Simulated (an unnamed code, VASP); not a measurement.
## TlBr3: VASP beside the unnamed code

Aim: how closely do two programs agree when they are given the same cell, functional and k mesh? The cell is generated by rule, not measured, and may not be a known phase. The cell is taken from a series of runs on this material, whose earlier steps may have relaxed, scaled, displaced or heated it; both programs get it as it stands.

Program: the unnamed code. Level of theory: plane waves, with VASP 6.6.1 beside it; PBEsol. Results are calculated unless marked as measured.

The structure was built from a prototype and need not be the compound's stable phase.

**1. Starting point**

Symmetry: P4/mmm, No. 123, tetragonal system. The conventional cell has a = 5.415 Å, b = 5.415 Å, c = 11.210 Å, α = 90.00°, β = 90.00°, γ = 90.00°. Nearest to Tl lie 6 Br at 2.72 to 2.88 Å. Br has 2 Tl at 2.77 Å nearest. Nearest to Br lie 2 Tl at 2.88 Å. Nearest to Br lie 2 Tl at 2.72 Å. Farther neighbours and most contacts between anions are not listed.

**2. VASP: zone-centre phonons, PBEsol**

Second derivatives magnify differences that forces hide, and they need a tight electronic threshold.

Lines of VASP's logs that name or quote its potential files are left out.

Contents of INCAR:

```
SYSTEM = TlBr3
PREC = Accurate
ENCUT = 500
EDIFF = 1E-08
NELM = 120
ISMEAR = 1
SIGMA = 0.2
LREAL = .FALSE.
ALGO = Normal
GGA = PS
NBANDS = 42
LORBIT = 11
LWAVE = .FALSE.
LCHARG = .FALSE.
ISIF = 2
IBRION = 8
LASPH = .TRUE.
GGA_COMPAT = .FALSE.
KPAR = 2
```

Contents of POSCAR:

```
TlBr3
1.0
    5.4151299581      0.0000000000      0.0000000000
    0.0000000000      5.4151299581      0.0000000000
    0.0000000000      0.0000000000     11.2101918286
Tl Br
2 6
Direct
    0.0000000000      0.0000000000      0.2570425304
    0.0000000000      0.0000000000      0.7429574696
    0.5000000000      0.0000000000      0.2033697417
    0.5000000000      0.0000000000      0.7966302583
    0.0000000000      0.5000000000      0.2033697417
    0.0000000000      0.5000000000      0.7966302583
    0.0000000000      0.0000000000      0.0000000000
    0.0000000000      0.0000000000      0.5000000000
```

Contents of KPOINTS:

```
Automatic mesh
0
Gamma
8 8 4
0 0 0
```

Potentials, in the order of the species: Tl_d and Br (PBE family, release 64).

Started as:

```
$ mpirun -np 2 vasp_std
```

Numbers of over 12 decimals in the logs are rounded to 6 here.

The log of the run:

```text
[banner, memory and clock lines left out]
running    2 mpi-ranks, on    1 nodes
 distrk:  each k-point on    1 cores,    2 groups
 distr:  one band on    1 cores,    1 groups

 POSCAR found type information on POSCAR TlBr
 POSCAR found :  2 types and       8 ions
|                                                                             |
|               ----> ADVICE to this user running VASP <----                  |
|                                                                             |
|     You enforced a specific xc type in the INCAR file but a different       |
|     [... a line on the potential file left out ...]
|     I HOPE YOU KNOW WHAT YOU ARE DOING!                                     |
|                                                                             |

 LDA part: xc-table for (Slater+PW92), standard interpolation
 POSCAR, INCAR and KPOINTS ok, starting setup
 FFT: planning ... GRIDC
 FFT: planning ... GRID_SOFT
 FFT: planning ... GRID
 WAVECAR not read
 entering main loop
       N       E                     dE             d eps       ncg     rms          rms(c)
DAV:   1     0.458999789803E+03    0.45900E+03   -0.29073E+04  3780   0.132E+03
DAV:   2     0.194979260327E+02   -0.43950E+03   -0.43068E+03  4912   0.264E+02
DAV:   3    -0.191412061106E+02   -0.38639E+02   -0.38307E+02  4168   0.747E+01
DAV:   5    -0.198120543970E+02   -0.12047E-01   -0.12039E-01  4452   0.141E+00    0.130E+01
DAV:   6    -0.187551643712E+02    0.10569E+01   -0.18626E+00  4296   0.763E+00    0.995E+00
DAV:   7    -0.186903521176E+02    0.64812E-01   -0.78365E-01  4464   0.420E+00    0.227E+00
DAV:   8    -0.186683113011E+02    0.22041E-01   -0.14640E-01  4172   0.228E+00    0.696E-01
DAV:   9    -0.186672711084E+02    0.10402E-02   -0.16734E-02  4278   0.582E-01    0.310E-01
DAV:  10    -0.186674000531E+02   -0.12894E-03   -0.31828E-03  4176   0.287E-01    0.922E-02
DAV:  11    -0.186674325219E+02   -0.32469E-04   -0.24090E-04  4348   0.757E-02    0.468E-02
DAV:  12    -0.186674535466E+02   -0.21025E-04   -0.61607E-05  3950   0.358E-02    0.174E-02
DAV:  13    -0.186674626897E+02   -0.91431E-05   -0.29322E-05  3896   0.242E-02    0.104E-02
DAV:  14    -0.186674624933E+02    0.19647E-06   -0.92722E-06  4034   0.143E-02    0.938E-03
DAV:  15    -0.186674617576E+02    0.73564E-06   -0.18266E-06  4628   0.713E-03    0.410E-03
DAV:  16    -0.186674615718E+02    0.18579E-06   -0.68113E-07  4088   0.324E-03    0.225E-03
DAV:  17    -0.186674615460E+02    0.25808E-07   -0.16145E-07  3882   0.152E-03    0.186E-03
DAV:  18    -0.186674615521E+02   -0.60945E-08   -0.10706E-08  2884   0.439E-04
   1 F= -.18667462E+02 E0= -.18667714E+02  d E =0.757198E-03
 Linear response reoptimize wavefunctions to high precision
DAV:   1    -0.186674615623E+02   -0.10192E-07   -0.19631E-08  3770   0.590E-04
DAV:   2    -0.186674615625E+02   -0.21828E-09   -0.17003E-09  2390   0.174E-04
DAV:   3    -0.186674615625E+02   -0.45475E-11   -0.13508E-10  2066   0.529E-05
 Linear response DOF=           9
 Linear response progress:
  Degree of freedom:   1/  9
       N       E                     dE             d eps       ncg     rms          rms(c)
RMM:   1    -0.344344254763E+00   -0.34434E+00   -0.19190E-01 12711   0.255E+00
RMM:   2    -0.344479941579E+00   -0.13569E-03   -0.46314E-03 11558   0.332E-01    0.133E-01
RMM:   3    -0.344002238076E+00    0.47770E-03   -0.13938E-04 12725   0.549E-02    0.746E-02
RMM:   4    -0.343419966272E+00    0.58227E-03   -0.37872E-05 12934   0.277E-02    0.979E-03
RMM:   5    -0.343377860649E+00    0.42106E-04   -0.14011E-06 13282   0.527E-03    0.360E-03
RMM:   6    -0.343409368135E+00   -0.31507E-04   -0.30182E-07 12825   0.218E-03    0.601E-04
RMM:   7    -0.343416481297E+00   -0.71132E-05   -0.21719E-08 12751   0.546E-04    0.210E-04
RMM:   8    -0.343416965571E+00   -0.48427E-06   -0.14363E-08 12207   0.345E-04    0.777E-05
RMM:   9    -0.343416701233E+00    0.26434E-06   -0.99911E-09 12474   0.197E-04    0.242E-05
RMM:  10    -0.343416813135E+00   -0.11190E-06   -0.46020E-09 13353   0.764E-05    0.145E-05
RMM:  11    -0.343416791370E+00    0.21764E-07   -0.53351E-09 13250   0.651E-05    0.366E-06
RMM:  12    -0.343416772743E+00    0.18627E-07   -0.48584E-09 13468   0.536E-05    0.251E-06
RMM:  13    -0.343416785452E+00   -0.12708E-07   -0.47045E-09 13485   0.527E-05    0.681E-07
RMM:  14    -0.343416788691E+00   -0.32392E-08   -0.44983E-09 11162   0.512E-05    0.296E-07
 first order change of Fermi-energy  -0.63172E-04
 force on displaced ion       1 direction 1 :  -2.585   0.000  -0.000
 Linear response progress:
  Degree of freedom:   2/  9
       N       E                     dE             d eps       ncg     rms          rms(c)
RMM:   1    -0.352066789905E+00   -0.35207E+00   -0.19605E-01  6409   0.254E+00
[...]
RMM:   3    -0.144026317787E+00   -0.28566E-03   -0.30015E-04 11655   0.552E-02    0.774E-02
RMM:   4    -0.144287716488E+00   -0.26140E-03   -0.10934E-04 11686   0.309E-02    0.120E-02
RMM:   5    -0.144237481328E+00    0.50235E-04   -0.96128E-06 12432   0.102E-02    0.262E-03
RMM:   6    -0.144236668496E+00    0.81283E-06   -0.21941E-07 12825   0.160E-03    0.132E-03
RMM:   7    -0.144238152161E+00   -0.14837E-05   -0.49555E-08 12836   0.826E-04    0.288E-04
[...]
RMM:  10    -0.154333487865E+00    0.43745E-06   -0.12527E-08 10618   0.222E-04    0.568E-05
RMM:  11    -0.154333354241E+00    0.13362E-06    0.51921E-09 10833   0.117E-04    0.256E-05
RMM:  12    -0.154333306302E+00    0.47939E-07    0.27711E-09 10933   0.894E-05    0.106E-05
RMM:  13    -0.154333280735E+00    0.25567E-07   -0.72034E-09 11369   0.734E-05    0.399E-06
RMM:  14    -0.154333267916E+00    0.12818E-07   -0.36946E-09 10965   0.672E-05    0.175E-06
RMM:  15    -0.154333264542E+00    0.33737E-08   -0.68198E-09 10355   0.638E-05    0.657E-07
 first order change of Fermi-energy  -0.20250E+00
 force on displaced ion       3 direction 3 :   0.000   0.000  -0.648
 Linear response progress:
  Degree of freedom:   6/  9
       N       E                     dE             d eps       ncg     rms          rms(c)
RMM:   1    -0.146727171865E+00   -0.14673E+00    0.48805E-02 11914   0.963E-01
RMM:   2    -0.145231694913E+00    0.14955E-02   -0.38726E-03  9702   0.161E-01    0.290E-02
RMM:   3    -0.145312820586E+00   -0.81126E-04   -0.10290E-04 10218   0.243E-02    0.157E-02
RMM:   4    -0.145372629511E+00   -0.59809E-04   -0.55845E-06 10427   0.750E-03    0.333E-03
RMM:   5    -0.145391340200E+00   -0.18711E-04   -0.46100E-07 10575   0.186E-03    0.864E-04
RMM:   6    -0.145393483448E+00   -0.21432E-05   -0.42389E-08 10574   0.669E-04    0.391E-04
RMM:   7    -0.145393906609E+00   -0.42316E-06   -0.38156E-08 10631   0.302E-04    0.171E-04
RMM:   8    -0.145393744908E+00    0.16170E-06   -0.19501E-08 10230   0.177E-04    0.435E-05
RMM:   9    -0.145393709973E+00    0.34934E-07   -0.10513E-08 10846   0.863E-05    0.156E-05
RMM:  10    -0.145393733217E+00   -0.23244E-07   -0.19446E-08 10863   0.660E-05    0.660E-06
RMM:  11    -0.145393738515E+00   -0.52977E-08    0.23754E-08 10409   0.534E-05    0.320E-06
 first order change of Fermi-energy  -0.11543E-02
 force on displaced ion       7 direction 1 :  -0.438   0.000   0.000
 Linear response progress:
  Degree of freedom:   7/  9
       N       E                     dE             d eps       ncg     rms          rms(c)
RMM:   1    -0.154734068680E+00   -0.15473E+00    0.81798E-02  8082   0.105E+00
RMM:   2    -0.153142940169E+00    0.15911E-02   -0.38764E-03  5764   0.197E-01    0.171E-01
RMM:   3    -0.153392569987E+00   -0.24963E-03   -0.25096E-04  5997   0.458E-02    0.917E-02
RMM:   4    -0.153615299896E+00   -0.22273E-03   -0.93894E-05  6074   0.268E-02    0.164E-02
RMM:   5    -0.153600733769E+00    0.14566E-04   -0.34426E-06  6374   0.614E-03    0.491E-03
RMM:   6    -0.153573200154E+00    0.27534E-04   -0.15575E-06  6096   0.350E-03    0.146E-03
RMM:   7    -0.153574063465E+00   -0.86331E-06    0.33564E-08  6408   0.852E-04    0.399E-04
RMM:   8    -0.153574386681E+00   -0.32322E-06   -0.16613E-09  6421   0.235E-04    0.135E-04
RMM:   9    -0.153574593818E+00   -0.20714E-06    0.27360E-09  6415   0.120E-04    0.429E-05
RMM:  10    -0.153574719487E+00   -0.12567E-06    0.13621E-08  6437   0.751E-05    0.223E-05
RMM:  11    -0.153574767400E+00   -0.47913E-07    0.20344E-08  6591   0.530E-05    0.846E-06
RMM:  12    -0.153574756211E+00    0.11189E-07    0.29515E-08  6530   0.452E-05    0.328E-06
RMM:  13    -0.153574744656E+00    0.11555E-07    0.32311E-08  6418   0.376E-05    0.144E-06
RMM:  14    -0.153574747460E+00   -0.28046E-08    0.30079E-08  5706   0.356E-05    0.544E-07
 first order change of Fermi-energy  -0.70099E-03
 force on displaced ion       7 direction 3 :   0.000  -0.000  -3.340
 Linear response progress:
  Degree of freedom:   8/  9
       N       E                     dE             d eps       ncg     rms          rms(c)
RMM:   1    -0.148468445466E+00   -0.14847E+00    0.53741E-02 11854   0.956E-01
RMM:   2    -0.146853127337E+00    0.16153E-02   -0.35948E-03  9597   0.162E-01    0.507E-02
RMM:   3    -0.146984837786E+00   -0.13171E-03   -0.78685E-05 10121   0.239E-02    0.296E-02
RMM:   4    -0.147162177156E+00   -0.17734E-03   -0.11809E-05 10152   0.105E-02    0.362E-03
RMM:   5    -0.147177106227E+00   -0.14929E-04   -0.33249E-07 10590   0.163E-03    0.207E-03
RMM:   6    -0.147176820084E+00    0.28614E-06   -0.19357E-07  9633   0.139E-03    0.638E-04
RMM:   7    -0.147176468048E+00    0.35204E-06   -0.14673E-08 10227   0.257E-04    0.238E-04
RMM:   8    -0.147177431668E+00   -0.96362E-06   -0.13724E-08  9984   0.246E-04    0.485E-05
RMM:   9    -0.147177384932E+00    0.46736E-07   -0.14576E-08 10495   0.104E-04    0.303E-05
RMM:  10    -0.147177250332E+00    0.13460E-06    0.11161E-08 10874   0.661E-05    0.805E-06
RMM:  11    -0.147177288656E+00   -0.38324E-07   -0.18404E-08 10915   0.486E-05    0.510E-06
RMM:  12    -0.147177252527E+00    0.36129E-07   -0.37395E-08 10356   0.465E-05    0.874E-07
RMM:  13    -0.147177251907E+00    0.61945E-09   -0.38855E-08  8507   0.431E-05    0.451E-07
 first order change of Fermi-energy   0.16329E-03
 force on displaced ion       8 direction 1 :   0.405  -0.000   0.000
 Linear response progress:
  Degree of freedom:   9/  9
       N       E                     dE             d eps       ncg     rms          rms(c)
RMM:   1    -0.154183669879E+00   -0.15418E+00    0.11204E-01  8495   0.107E+00
RMM:   2    -0.153398388061E+00    0.78528E-03   -0.34971E-03  5712   0.203E-01    0.252E-01
RMM:   3    -0.153660641893E+00   -0.26225E-03   -0.46969E-04  5995   0.644E-02    0.134E-01
RMM:   4    -0.153936652248E+00   -0.27601E-03   -0.16505E-04  6072   0.348E-02    0.398E-02
RMM:   5    -0.153968270292E+00   -0.31618E-04   -0.97138E-06  6256   0.957E-03    0.858E-03
RMM:   6    -0.153909118477E+00    0.59152E-04   -0.52222E-06  5976   0.630E-03    0.201E-03
RMM:   7    -0.153913197719E+00   -0.40792E-05   -0.26665E-07  6224   0.179E-03    0.656E-04
RMM:   8    -0.153910852374E+00    0.23453E-05   -0.60365E-08  6249   0.553E-04    0.309E-04
RMM:   9    -0.153911761390E+00   -0.90902E-06   -0.14404E-07  5866   0.543E-04    0.145E-04
RMM:  10    -0.153911424939E+00    0.33645E-06   -0.41390E-08  6427   0.166E-04    0.504E-05
RMM:  11    -0.153911290177E+00    0.13476E-06   -0.26553E-08  6275   0.851E-05    0.184E-05
RMM:  12    -0.153911223867E+00    0.66309E-07    0.36752E-08  6604   0.540E-05    0.759E-06
RMM:  13    -0.153911177825E+00    0.46042E-07    0.13794E-08  6452   0.461E-05    0.318E-06
RMM:  14    -0.153911178534E+00   -0.70895E-09    0.12153E-08  6453   0.419E-05    0.952E-07
 first order change of Fermi-energy  -0.12535E-03
 force on displaced ion       8 direction 3 :   0.000  -0.000  -5.472
 Linear response finished
```

(Continued in part 2 of 2.)

[Lines on the potential files, build, host, timing and source positions are cut from VASP's logs without a mark.]

[Logs are printed without paths, hosts, clocks, repeated set-up lines and the standing remarks that a program may print on its own settings, such as how far it seeks lower states.]

[Hosts, paths, dates, database ids (printed as entryN), source tags and the programs' standing remarks are cut or masked in the printed files.]

[VASP runs that did not converge can be left out without a line of their own.]
